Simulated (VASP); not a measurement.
Level of theory: SCAN meta-GGA, VASP's PBE PAW potentials (set 64) (plane waves; VASP).

VASP input:

**KPOINTS_OPT**
```
k-points along high-symmetry lines
6
Line-mode
Reciprocal
  0.000000   0.000000   0.000000 ! GAMMA
  0.500000   0.000000   0.000000 ! M

  0.500000   0.000000   0.000000 ! M
  0.333333   0.333333   0.000000 ! K

  0.333333   0.333333   0.000000 ! K
  0.000000   0.000000   0.000000 ! GAMMA

  0.000000   0.000000   0.000000 ! GAMMA
  0.000000   0.000000   0.500000 ! A

  0.000000   0.000000   0.500000 ! A
  0.500000   0.000000   0.500000 ! L

  0.500000   0.000000   0.500000 ! L
  0.333333   0.333333   0.500000 ! H

  0.333333   0.333333   0.500000 ! H
  0.000000   0.000000   0.500000 ! A

  0.500000   0.000000   0.500000 ! L
  0.500000   0.000000   0.000000 ! M

  0.333333   0.333333   0.500000 ! H
  0.333333   0.333333   0.000000 ! K
```

INCAR:
```
# general
SYSTEM  = Te
PREC    = Accurate
ENCUT   = 520   # plane-wave cut-off (eV)
LREAL   = .FALSE.
LASPH   = .TRUE.

# electronic loop
EDIFF   = 1E-7
NELM    = 100   # most electronic steps
ALGO    = Normal
LMAXMIX = 4
LMIXTAU = .TRUE.

# smearing
ISMEAR  = -5

# functional
METAGGA = SCAN

# ions
ISIF    = 2   # forces and stress, cell fixed

# output
LWAVE   = .FALSE.
LCHARG  = .FALSE.
LORBIT  = 11
NEDOS   = 601
```

### KPOINTS
```
Regular mesh
0
gamma
  7 7 4
0 0 0
```

POSCAR:
```
Te
1
    2.2297072822    -3.8619659985     0.0000000000
    2.2297072822     3.8619659985     0.0000000000
    0.0000000000     0.0000000000     5.9407948657
Te
3
Direct
  0.0000000000   0.2672507186   0.6666670000
  0.7327492814   0.7327492814   0.0000000000
  0.2672507186   0.0000000000   0.3333330000
```

POTCAR, in this order: Te (PBE.64 set). Program: vasp_std.

Output

### OUTCAR
```
 ion  position               nearest neighbor table
   1  0.000  0.267  0.667-   2 2.86   3 2.86   2 3.48   2 3.48   3 3.48   3 3.48
   2  0.733  0.733  0.000-   3 2.86   1 2.86   1 3.48   3 3.48   3 3.48   1 3.48
   3  0.267  0.000  0.333-   2 2.86   1 2.86   2 3.48   2 3.48   1 3.48   1 3.48
  LATTYP: Found a hexagonal cell.
 ALAT       =     4.4594143044
 C/A-ratio  =     1.3321917320
 Subroutine PRICEL returns:
 Original cell was already a primitive cell.
 Subroutine GETGRP returns: Found  6 space group operations
The static configuration has the point symmetry C_2 .
 The point group associated with its full space group is D_3 .
The dynamic configuration has the point symmetry C_2 .
 Subroutine INISYM returns: Found  6 space group operations
 Subroutine IBZKPT returns following result:
 Found     28 irreducible k-points:

 Following reciprocal coordinates:
            Coordinates               Weight
  0.000000  0.000000  0.000000      1.000000
  0.142857  0.000000  0.000000      6.000000
  0.285714  0.000000  0.000000      6.000000
  0.428571  0.000000  0.000000      6.000000
  0.142857  0.142857  0.000000      6.000000
  0.285714  0.142857  0.000000     12.000000
  0.428571  0.142857  0.000000      6.000000
  0.285714  0.285714  0.000000      6.000000
  0.000000  0.000000  0.250000      2.000000
  0.142857  0.000000  0.250000      6.000000
  0.000000  0.142857  0.250000      6.000000
  0.285714  0.000000  0.250000      6.000000
  0.000000  0.285714  0.250000      6.000000
  0.428571  0.000000  0.250000      6.000000
  0.000000  0.428571  0.250000      6.000000
  0.142857  0.142857  0.250000     12.000000
  0.285714  0.142857  0.250000     12.000000
 -0.142857  0.428571  0.250000     12.000000
  0.428571  0.142857  0.250000     12.000000
  0.285714  0.285714  0.250000     12.000000
  0.000000  0.000000  0.500000      1.000000
  0.142857  0.000000  0.500000      6.000000
  0.285714  0.000000  0.500000      6.000000
  0.428571  0.000000  0.500000      6.000000
  0.142857  0.142857  0.500000      6.000000
  0.285714  0.142857  0.500000     12.000000
  0.428571  0.142857  0.500000      6.000000
  0.285714  0.285714  0.500000      6.000000
   k-points           NKPTS =     28   k-points in BZ     NKDIM =     28   number of bands    NBANDS=     13
   number of dos      NEDOS =    601   number of ions     NIONS =      3
   total plane-waves  NPLWV =  62208
   dimension x,y,z NGX =    36 NGY =   36 NGZ =   48
   dimension x,y,z NGXF=    72 NGYF=   72 NGZF=   96
   ions per type =               3
   PREC   = accura    normal or accurate (medium, high low for compatibility)
   ISTART =      0    job   : 0-new  1-cont  2-samecut
   ICHARG =      2    charge: 1-file 2-atom 10-const
   ISPIN  =      1    spin polarized calculation?
   LNONCOLLINEAR =      F non collinear calculations
   LSORBIT =      F    spin-orbit coupling
   INIWAV =      1    electr: 0-lowe 1-rand  2-diag
   ENCUT  =  520.0 eV  38.22 Ry    6.18 a.u.   8.29  8.29 11.05*2*pi/ulx,y,z
   NELM   =    100;   NELMIN=  2; NELMDL= -5     # of ELM steps
   EDIFF  = 0.1E-06   stopping-criterion for ELM
   LREAL  =      F    real-space projection
   NLSPLINE    = F    spline interpolate recip. space projectors
   LMAXMIX     =    4 max onsite mixed and CHGCAR
   VOSKOWN=      0    Vosko Wilk Nusair interpolation
   EDIFFG = 0.1E-05   stopping-criterion for IOM
   NSW    =      0    number of steps for IOM
   NBLOCK =      1;   KBLOCK =      1    inner block; outer block
   IBRION =     -1    ionic relax: 0-MD 1-quasi-New 2-CG
   NFREE  =      0    steps in history (QN), initial steepest desc. (CG)
   ISIF   =      2    stress and relaxation
   ISYM   =      2    0-nonsym 1-usesym 2-fastsym
   TEIN   =    0.0    initial temperature
...
```

OSZICAR:
```
       N       E                     dE             d eps       ncg     rms          rms(c)
DAV:   1    -0.259120742211E+02   -0.25912E+02   -0.67991E+03   728   0.114E+03
DAV:   2    -0.109119036477E+03   -0.83207E+02   -0.80493E+02   958   0.159E+02
DAV:   3    -0.114585355284E+03   -0.54663E+01   -0.54150E+01   898   0.465E+01
DAV:   4    -0.114685562116E+03   -0.10021E+00   -0.10010E+00   870   0.759E+00
DAV:   5    -0.114687438178E+03   -0.18761E-02   -0.18760E-02   888   0.102E+00    0.131E+01
DAV:   6    -0.112021557821E+03    0.26659E+01   -0.37339E-01   728   0.668E+00    0.993E+00
DAV:   7    -0.110680439779E+03    0.13411E+01   -0.15910E+00   733   0.912E+00    0.722E+00
DAV:   8    -0.111722016579E+03   -0.10416E+01   -0.13676E+00   728   0.108E+01    0.130E+00
DAV:   9    -0.111631704898E+03    0.90312E-01   -0.16508E-01   728   0.489E+00    0.181E+00
DAV:  10    -0.111709968980E+03   -0.78264E-01   -0.50234E-02   728   0.296E+00    0.626E-01
DAV:  11    -0.111766990011E+03   -0.57021E-01   -0.11048E-01   728   0.459E+00    0.314E-01
DAV:  12    -0.111764623263E+03    0.23667E-02   -0.12194E-02   728   0.125E+00    0.257E-01
DAV:  13    -0.111765660134E+03   -0.10369E-02   -0.14200E-03   758   0.427E-01    0.914E-02
DAV:  14    -0.111764612276E+03    0.10479E-02   -0.20796E-03   728   0.664E-01    0.495E-02
DAV:  15    -0.111764488855E+03    0.12342E-03   -0.19080E-03   728   0.673E-01    0.907E-02
DAV:  16    -0.111764742521E+03   -0.25367E-03   -0.15313E-03   728   0.569E-01    0.384E-02
DAV:  17    -0.111764798715E+03   -0.56194E-04   -0.93000E-05   788   0.146E-01    0.334E-02
DAV:  18    -0.111764845203E+03   -0.46488E-04   -0.13150E-04   728   0.172E-01    0.439E-02
DAV:  19    -0.111764837091E+03    0.81128E-05   -0.10219E-05   758   0.452E-02    0.289E-02
DAV:  20    -0.111764841759E+03   -0.46685E-05   -0.48714E-06   728   0.309E-02    0.270E-02
DAV:  21    -0.111764840147E+03    0.16125E-05   -0.55528E-06   743   0.284E-02    0.715E-03
DAV:  22    -0.111764841312E+03   -0.11652E-05   -0.19418E-06   728   0.174E-02    0.339E-03
DAV:  23    -0.111764839838E+03    0.14739E-05   -0.10417E-06   728   0.145E-02    0.303E-03
DAV:  24    -0.111764839764E+03    0.73417E-07   -0.11955E-07   424   0.501E-03
   1 F= -.11176484E+03 E0= -.11176484E+03  d E =0.000000E+00
       N       E                     dE             ncg
       N       E                     dE             ncg
```

OUTCAR:
```
------------------------ aborting loop because EDIFF is reached ----------------------------------------
  FORCE on cell =-STRESS in cart. coord.  units (eV):
  Direction    XX          YY          ZZ          XY          YZ          ZX
  --------------------------------------------------------------------------------------
  Total        0.0081738      0.0081738     -0.0075286      0.0000000      0.0000000      0.0000000
  in kB        0.1279988      0.1279988     -0.1178949      0.0000000      0.0000000      0.0000000
  external PRESSURE =       0.0460343 kB  Pullay stress =       0.0000000 kB
  volume of cell :      102.31
      direct lattice vectors                 reciprocal lattice vectors
     2.229707282 -3.861965999  0.000000000     0.224244682 -0.129467737  0.000000000
     2.229707282  3.861965999  0.000000000     0.224244682  0.129467737  0.000000000
     0.000000000  0.000000000  5.940794866     0.000000000  0.000000000  0.168327643
 POSITION                                       TOTAL-FORCE (eV/Angst)
 -----------------------------------------------------------------------------------
      0.59589      1.03211      3.96053         0.015515      0.026872      0.000000
      3.26763      0.00000      0.00000        -0.031030      0.000000     -0.000000
      0.59589     -1.03211      1.98026         0.015515     -0.026872     -0.000000
 -----------------------------------------------------------------------------------
    total drift:                               -0.000249     -0.000403      0.000014
  FREE ENERGIE OF THE ION-ELECTRON SYSTEM (eV)
  ---------------------------------------------------
  free  energy   TOTEN  =      -111.7648397645 eV

  energy  without entropy=     -111.7648397645  energy(sigma->0) =     -111.76483976

 total charge

# of ion       s       p       d       tot
------------------------------------------
    1        1.420   1.810   0.042   3.272
    2        1.420   1.810   0.042   3.272
    3        1.420   1.810   0.042   3.272
--------------------------------------------------
tot          4.261   5.430   0.125   9.817
```
(Selected blocks of OUTCAR.)

File OUTCAR:
```
 val. band max:        5.5982366590   @ k =   0.4286   0.1429   0.5000

 cond. band min:       6.2899572737   @ k =   0.0000   0.0000   0.5000


 Fermi energy:         5.6214735371

 k-point     1 :       0.0000    0.0000    0.0000
  band No.  band energies     occupation
      1      -8.3185      2.00000
      2      -4.9059      2.00000
      3      -4.9059      2.00000
      4       2.6181      2.00000
      5       2.9594      2.00000
      6       2.9594      2.00000
      7       3.9631      2.00000
      8       3.9631      2.00000
      9       4.8080      2.00000
     10       6.8123      0.00000
     11       6.8123      0.00000
     12       7.4762      0.00000
     13      10.9751      0.00000

 k-point     2 :       0.1429    0.0000    0.0000
  band No.  band energies     occupation
      1      -8.1761      2.00000
      2      -4.9525      2.00000
      3      -4.8671      2.00000
      4       1.7027      2.00000
      5       2.3327      2.00000
      6       2.6328      2.00000
      7       4.3632      2.00000
      8       4.6746      2.00000
      9       5.0019      2.00000
     10       6.5615      0.00000
     11       6.7327      0.00000
     12       7.3266      0.00000
     13      10.5437      0.00000

 k-point     3 :       0.2857    0.0000    0.0000
  band No.  band energies     occupation
      1      -7.7842      2.00000
      2      -5.1841      2.00000
      3      -4.7691      2.00000
      4       0.8732      2.00000
      5       1.6163      2.00000
      6       2.1493      2.00000
      7       3.7721      2.00000
      8       4.7225      2.00000
      9       4.8534      2.00000
     10       6.6754      0.00000
     11       6.8946      0.00000
     12       8.1283      0.00000
     13       9.5799      0.00000

 k-point     4 :       0.4286    0.0000    0.0000
  band No.  band energies     occupation
      1      -7.3195      2.00000
      2      -5.5865      2.00000
      3      -4.6804      2.00000
...
```

The band edges printed above are those of the 7×7×4 mesh, which misses H, so they make the gap far too large. With the k-points of the path included, the gap is 0.21 eV, with the conduction band minimum at H and the valence band maximum near it on the line L–H. The path is itself coarsely sampled, so an indirect gap can still come out somewhat too large. Unless said otherwise, spin-orbit coupling is left out, though it shifts the bands of the heavy elements here.

The compound is Te in the trig structure. It was relaxed first.
